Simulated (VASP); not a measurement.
Runs of VASP 6.6.1 on MnSe2. Symmetry: R-3m, No. 166, trigonal system. The conventional cell has a = 3.688 Å, b = 3.688 Å, c = 16.725 Å, α = 90.00°, β = 90.00°, γ = 120.00°. Mn (site symmetry -3m) has 6 Se at 2.53 Å as nearest neighbours. Se (site symmetry 3m) has 3 Mn at 2.53 Å as nearest neighbours. The cell was built by a generator and needn't be a form met in nature.

```csv
spin,U,gap on the mesh (eV),pressure (GPa),moment (μB),largest force (eV/Å)
"collinear, zero start",Mn d U = 5 eV,none,-8.3,0.00,0.61
"collinear, random start",Mn d U = 3 eV,none,(a),3.14,0.19
"collinear, zero start",Mn d U = 3 eV,none,(b),0.00,0.84
"collinear, random start",Mn d U = 5 eV,none,4.9,3.17,0.57
"collinear, ferromagnetic start",Mn d U = 5 eV,none,4.9,3.17,0.57
```

Alike in all rows: task single point; level PBE+U; potentials or basis VASP PAW PBE potentials, release 64 (Mn_pv, Se); cell as given; k mesh 6 × 6 × 6; cutoff (eV) 520; smearing gaussian 0.05 eV.

Question: Fill in the values left out.

Answer: (a) 1.9; (b) -9.3.

Caveats: a cell with one magnetic atom can't hold antiferromagnetic order, which such compounds often take (some runs).

A k mesh can miss the band edges, and the runs leave out spin-orbit coupling on Se.

A gap of «none» marks a metal or a gap under the smearing width.

Not every run made on this cell is shown here.

Timing: 5 timed runs behind this (PBE+U single point; inputs of 3 atoms) took 2.4 to 5.2 min of wall time each (median 4 min), on one MPI rank of AMD EPYC 9R45 (Zen 5). Launch command: `mpirun -np 1 vasp_std > vasp.out`. The hosts were shared, so the times are rough.
